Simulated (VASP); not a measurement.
VASP runs on CoGe (a trial cell in the CsCl structure, space group Pm-3m) share one base input (PBE GGA, plane waves, VASP's PBE PAW potentials (set 64)) and change the settings named in each case.

### KPOINTS
```
Automatic mesh
0
Gamma
11 11 11
0 0 0
```

INCAR:
```
ALGO = Normal
EDIFF = 1E-6
ENCUT = 400
GGA = PE
ISIF = 2
ISMEAR = 1
ISPIN = 2
LASPH = .TRUE.
LCHARG = .FALSE.
LMAXMIX = 4
LORBIT = 10
LREAL = .FALSE.
LWAVE = .FALSE.
MAGMOM = 3.0 0.0
NELM = 100
PREC = Accurate
SIGMA = 0.1
SYSTEM = CoGe
```

File POSCAR:
```
CoGe
1
    2.8699690000     0.0000000000     0.0000000000
    0.0000000000     2.8699690000     0.0000000000
    0.0000000000     0.0000000000     2.8699690000
Co Ge
1 1
Direct
  0.0000000000   0.0000000000   0.0000000000
  0.5000000000   0.5000000000   0.5000000000
```

POTCAR, in this order: Co Ge_d (PBE.64 set). Program: vasp_std.

```
change                             E(σ→0) (eV/atom)  pressure (GPa)  moment (μB)  −TS (eV)
---------------------------------  ----------------  --------------  -----------  --------
base run                                    -5.7813           10.26         0.73   -0.0010
ISPIN = 1, the spin start removed           -5.7612            7.80            -   -0.0016
MAGMOM = 0 0                                -5.7612            7.78         0.00   -0.0016
MAGMOM = 0.6 0.0                            -5.7813           10.30         0.72   -0.0010
MAGMOM = 5.0 0.0                            -5.7813            9.72         0.73   -0.0010
NUPDOWN = 0                                 -5.7612            7.78         0.00   -0.0016
NUPDOWN = 1                                 -5.7682           11.14         1.00   -0.0006
NUPDOWN = 2                                 -5.3786           26.48         2.00    0.0003
NUPDOWN = 3                                     ___             ___         3.00   -0.0010
```

Some entries are withheld; supply them.

- NUPDOWN = 3, E(σ→0) (eV/atom): -4.5998
- NUPDOWN = 3, pressure (GPa): 43.75

Left out are runs that ran out of time, are held back, or changed the cell or the kind of run, fixed moments of cells without a moment, rows past the twelfth, gaps on odd meshes, pressures of charged cells and columns that move by less than the noise.

The structure was generated: CoGe was put into the CsCl type (Pm-3m), which need not be its known phase. The cell was not relaxed at this level. The free runs started from 0.6, 3.0 and 5.0 μB on Co end in the same magnetic state; the spread of their pressures (9.72 to 10.30 GPa) is scatter from the self-consistency, not an effect of the starting moment.
